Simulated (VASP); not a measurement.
Level of theory: HSE06 screened hybrid, VASP's PBE PAW potentials (set 64) (plane waves; VASP 6.6.1).

VASP ran on this input.

POSCAR:
```
C62N
14.293110
  0.5000000111   0.0000000000   0.0000000000
  0.0000000000   0.5000000111   0.0000000000
  0.0000000000   0.0000000000   0.5000000111
C N
62 1
Cartesian
  0.2500443590   0.4996526836   0.4992726889
  0.3126532025   0.0628968105   0.0625436664
  0.3749327740   0.1252858988   0.4999487317
  0.4373168153   0.1875215903   0.0625492229
  0.3749490158   0.0003079685   0.1249254270
  0.4373597003   0.0628620001   0.1871879332
  0.4999590112   0.0002552625   0.4999273101
  0.0625584164   0.0625182268   0.0622041497
  0.1245194028   0.1252477227   0.4991316168
  0.1883577923   0.1868431062   0.0626677241
  0.2505064364   0.2497251960   0.0001986923
  0.3133703881   0.3118535987   0.0626568639
  0.3749795733   0.3756961686   0.4991243750
  0.4376520655   0.4376423662   0.0621885304
  0.1244936402   0.4994738762   0.1248876123
  0.1883699318   0.0630523510   0.1864863366
  0.2440960917   0.1188968251   0.1185299189
  0.3813133316   0.2560717683   0.1185236153
  0.4371676410   0.3118384234   0.1864862927
  0.2505473686   0.0006089009   0.2493538784
  0.3134419754   0.0630569258   0.3114787436
  0.3814520354   0.1188436342   0.2557496687
  0.4372058367   0.1868142396   0.3115110346
  0.3750300705   0.4994823513   0.3753935091
  0.4376767455   0.0625284299   0.4373473997
  0.0005581175   0.2501689280   0.4992799157
  0.0631226948   0.3125015135   0.0626610514
  0.1251527079   0.3750569091   0.0001220402
  0.1876799649   0.4370663660   0.0626388887
  0.4999098635   0.1252840357   0.1249373650
  0.0626524811   0.1875266812   0.1871646272
  0.1259002334   0.2493914775   0.1256517082
  0.1881739849   0.3120692263   0.1890849526
  0.2508564235   0.3743028604   0.1256354828
  0.3126884115   0.4375814940   0.1871514194
  0.0006292528   0.4996286451   0.2498604217
  0.0632072022   0.0630200646   0.3121981423
  0.1259400505   0.1260657393   0.2490176045
  0.1882037518   0.1895313785   0.3116205802
  0.3106971068   0.3120365362   0.3116124042
  0.3742022682   0.3743204915   0.2489863332
  0.4372160724   0.4370446186   0.3121639700
  0.1251832199   0.0005059664   0.3747013571
  0.1877249421   0.0630408903   0.4366572897
  0.2508913326   0.1260858335   0.3738857822
  0.3126763289   0.1875291514   0.4371996310
  0.3741774640   0.2493660644   0.3738701000
  0.4371837754   0.3125088422   0.4366606322
  0.0007156663   0.3756987708   0.1248924660
  0.0627784608   0.4374239309   0.1871213135
  0.4996676732   0.2497178303   0.2493729257
  0.0621534749   0.3125631147   0.3122036837
  0.1245608164   0.3757119895   0.2502498057
  0.1876713288   0.4381219611   0.3122086690
  0.0007627392   0.1252044526   0.3754147893
  0.0627730768   0.1874564646   0.4371008381
  0.1245388273   0.2506301697   0.3753300583
  0.1876650622   0.3125530271   0.4377239066
  0.2496116170   0.3756960735   0.3753153484
  0.3127617749   0.4374397156   0.4370877408
  0.4997526869   0.3750582331   0.3746845123
  0.0625895734   0.4376380232   0.4372625666
  0.2451707989   0.2550915561   0.2546231079
```

### INCAR
```
SYSTEM = C62N
PREC = Normal
ENCUT = 400
EDIFF = 1E-5
NELM = 50
ALGO = Normal
LREAL = Auto
LASPH = .TRUE.
ISMEAR = 0
SIGMA = 0.05
GGA = PE
LWAVE = .FALSE.
LCHARG = .FALSE.
NELMIN = 4
ISYM = 0
ISPIN = 2
NUPDOWN = 3
MAGMOM = 63*0.0476
LORBIT = 10
HFSCREEN = 0.2
AEXX = 0.25
LHFCALC = .TRUE.
PRECFOCK = Fast
ISIF = 0
```

File KPOINTS:
```
K-points
0
Gamma
1 1 1
```

POTCAR, in this order: C N (PBE.64 set). Program: vasp_gam. Read from the step before: WAVECAR.

Output

File OSZICAR:
```
       N       E                     dE             d eps       ncg     rms          rms(c)
DAV:   1    -0.654552825542E+03   -0.65455E+03   -0.86148E+00   640   0.805E+00    0.401E+00
DAV:   2    -0.654600735835E+03   -0.47910E-01   -0.21703E-01   728   0.104E+00    0.242E+00
DAV:   3    -0.654587477261E+03    0.13259E-01   -0.27549E-02   744   0.425E-01    0.132E+00
DAV:   4    -0.654583309924E+03    0.41673E-02   -0.76802E-03   736   0.228E-01    0.698E-01
DAV:   5    -0.654582008936E+03    0.13010E-02   -0.11724E-03   712   0.902E-02    0.386E-01
DAV:   6    -0.654581560369E+03    0.44857E-03   -0.27188E-04   712   0.462E-02    0.212E-01
DAV:   7    -0.654581424065E+03    0.13630E-03   -0.86271E-05   720   0.264E-02    0.116E-01
DAV:   8    -0.654581381414E+03    0.42651E-04   -0.20184E-05   472   0.138E-02    0.654E-02
DAV:   9    -0.654581368948E+03    0.12466E-04   -0.10055E-05   416   0.101E-02    0.350E-02
DAV:  10    -0.654581365750E+03    0.31980E-05   -0.30646E-06   392   0.515E-03
   1 F= -.65458137E+03 E0= -.65458137E+03  d E =-.265676E-13  mag=     3.0000
```

**OUTCAR**
```
------------------------ aborting loop because EDIFF is reached ----------------------------------------
  volume of cell :      365.00
      direct lattice vectors                 reciprocal lattice vectors
     7.146555159  0.000000000  0.000000000     0.139927556  0.000000000  0.000000000
     0.000000000  7.146555159  0.000000000     0.000000000  0.139927556  0.000000000
     0.000000000  0.000000000  7.146555159     0.000000000  0.000000000  0.139927556
 POSITION                                       TOTAL-FORCE (eV/Angst)
 -----------------------------------------------------------------------------------
      3.57391      7.14159      7.13616         0.038674      0.004801      0.001147
      4.46879      0.89899      0.89394         0.067945     -0.084104     -0.086839
      5.35896      1.79073      7.14582         0.006585     -0.014337     -0.006800
      6.25062      2.68027      0.89402         0.082965     -0.050163     -0.091661
      5.35919      0.00440      1.78557         0.003307     -0.006939     -0.017190
      6.25123      0.89849      2.67550         0.094093     -0.080561     -0.051498
      7.14597      0.00365      7.14552         0.021360     -0.025936     -0.027062
      0.89415      0.89358      0.88909        -0.040508      0.027449      0.009985
      1.77977      1.79018      7.13414         0.065850     -0.018568      0.018265
      2.69222      2.67057      0.89572        -0.168625      0.110603     -0.093546
      3.58052      3.56935      0.00284         0.023070     -0.033705     -0.001190
      4.47904      4.45736      0.89556        -0.094051      0.163089     -0.091254
      5.35962      5.36987      7.13404         0.004794     -0.065498      0.015610
      6.25541      6.25527      0.88887         0.001129      0.044652      0.017296
      1.77940      7.13904      1.78503         0.072825      0.024315     -0.005051
      2.69239      0.90121      2.66547        -0.169963     -0.096952      0.103899
      3.48889      1.69941      1.69416        -0.105388     -0.113319     -0.114331
      5.45015      3.66006      1.69407         0.113461      0.122217     -0.106956
      6.24849      4.45714      2.66547         0.099952      0.170261      0.099946
      3.58110      0.00870      3.56404         0.012285     -0.013637     -0.023927
      4.48006      0.90128      4.45200        -0.105091     -0.097338      0.175743
      5.45214      1.69865      3.65546         0.081156     -0.107567      0.115947
      6.24903      2.67016      4.45246         0.108813      0.109881      0.162891
      5.36035      7.13916      5.36554        -0.012355      0.017633     -0.082265
      6.25576      0.89373      6.25105        -0.005224      0.015675      0.037444
      0.00798      3.57569      7.13626        -0.007816     -0.045468      0.002778
      0.90222      4.46662      0.89562        -0.001103      0.051506     -0.005750
      1.78882      5.36073      0.00174         0.027773     -0.030236     -0.033853
      2.68253      6.24704      0.89530        -0.030852      0.009033      0.005955
      7.14527      1.79070      1.78574         0.017747     -0.021696     -0.020467
      0.89550      2.68034      2.67516        -0.014023      0.024760      0.026387
      1.79951      3.56458      1.79595         0.040715     -0.026997     -0.021137
      2.68959      4.46044      2.70261        -0.044307      0.044992      0.155916
      3.58552      5.34995      1.79572         0.009293     -0.026652     -0.019101
      4.46929      6.25440      2.67498        -0.010266      0.011776      0.022572
      0.00899      7.14125      3.57128        -0.016179      0.005867     -0.058840
      0.90343      0.90075      4.46228        -0.015715      0.010477      0.025680
      1.80007      1.80187      3.55924         0.034369     -0.035907     -0.024153
      2.69002      2.70899      4.45403        -0.047467      0.144240      0.064646
      4.44083      4.45997      4.45391        -0.127596      0.057548      0.060736
      5.34851      5.35020      3.55879         0.010529     -0.045758     -0.014104
      6.24918      6.24673      4.46179         0.005192      0.019573      0.044328
      1.78926      0.00723      5.35565         0.031129     -0.036141     -0.029355
      2.68317      0.90105      6.24119        -0.035672      0.008120      0.017131
      3.58602      1.80216      5.34399         0.004496     -0.042178     -0.029744
      4.46912      2.68037      6.24894        -0.001725      0.028619      0.007072
      5.34816      3.56422      5.34377         0.019857     -0.019849     -0.014677
      6.24872      4.46672      6.24124         0.003268      0.039325      0.012923
      0.01023      5.36990      1.78510        -0.023565     -0.069485     -0.009502
      0.89730      6.25215      2.67455        -0.043299      0.051166      0.048259
      7.14181      3.56924      3.56431        -0.002954     -0.030933     -0.031480
      0.88837      4.46750      4.46236        -0.029164      0.045414      0.041368
      1.78036      5.37009      3.57685         0.050467     -0.064762     -0.082486
      2.68241      6.26213      4.46243        -0.033456      0.022642      0.035595
      0.01090      1.78956      5.36584        -0.030164      0.004370     -0.085235
      0.89722      2.67934      6.24753        -0.038066      0.051094      0.047317
      1.78005      3.58228      5.36463         0.059623     -0.090521     -0.064138
      2.68232      4.46735      6.25644        -0.046457      0.050745      0.030035
      3.56773      5.36987      5.36442         0.079472     -0.057713     -0.058200
      4.47034      6.25237      6.24734        -0.046144      0.044677      0.046314
      7.14302      5.36075      5.35541         0.022946     -0.032878     -0.027724
      0.89460      6.25521      6.24984        -0.020802      0.019240      0.032006
      3.50425      3.64605      3.63936         0.052862     -0.069966     -0.055672
 -----------------------------------------------------------------------------------
    total drift:                               -0.024399     -0.019019      0.057557
  FREE ENERGIE OF THE ION-ELECTRON SYSTEM (eV)
  ---------------------------------------------------
  free  energy   TOTEN  =      -654.5813657504 eV

  energy  without entropy=     -654.5813657504  energy(sigma->0) =     -654.58136575

  exchange ACFDT corr.  =         0.00000000  see jH, gK, PRB 81, 115126

 total charge

# of ion       s       p       d       tot
------------------------------------------
    1        0.832   1.735   0.000   2.567
    2        0.832   1.755   0.000   2.587
    3        0.830   1.748   0.000   2.578
    4        0.833   1.755   0.000   2.588
    5        0.830   1.748   0.000   2.578
    6        0.833   1.755   0.000   2.588
    7        0.831   1.752   0.000   2.583
    8        0.830   1.748   0.000   2.578
    9        0.834   1.743   0.000   2.577
   10        0.832   1.758   0.000   2.590
   11        0.830   1.747   0.000   2.577
   12        0.832   1.759   0.000   2.590
   13        0.834   1.744   0.000   2.577
   14        0.830   1.749   0.000   2.578
   15        0.834   1.743   0.000   2.577
   16        0.832   1.758   0.000   2.590
   17        0.849   1.731   0.000   2.580
   18        0.849   1.731   0.000   2.580
   19        0.832   1.758   0.000   2.590
   20        0.829   1.747   0.000   2.576
   21        0.832   1.758   0.000   2.590
   22        0.850   1.732   0.000   2.581
   23        0.832   1.758   0.000   2.590
   24        0.834   1.743   0.000   2.577
   25        0.830   1.749   0.000   2.578
...
```
(Selected blocks of OUTCAR.)

The supercell is sampled at Γ alone, which is coarse: total energies, pressure and levels can be off, energies of defects by several tenths of an eV.

The cell is a supercell with a defect, built from C (diamond): N_C-vac_C, the neutral nitrogen–vacancy centre. NUPDOWN = 3 holds it in the spin quartet, an excited state: its ground state is a doublet (one unpaired electron). The cell's shape comes from a PBE relaxation.
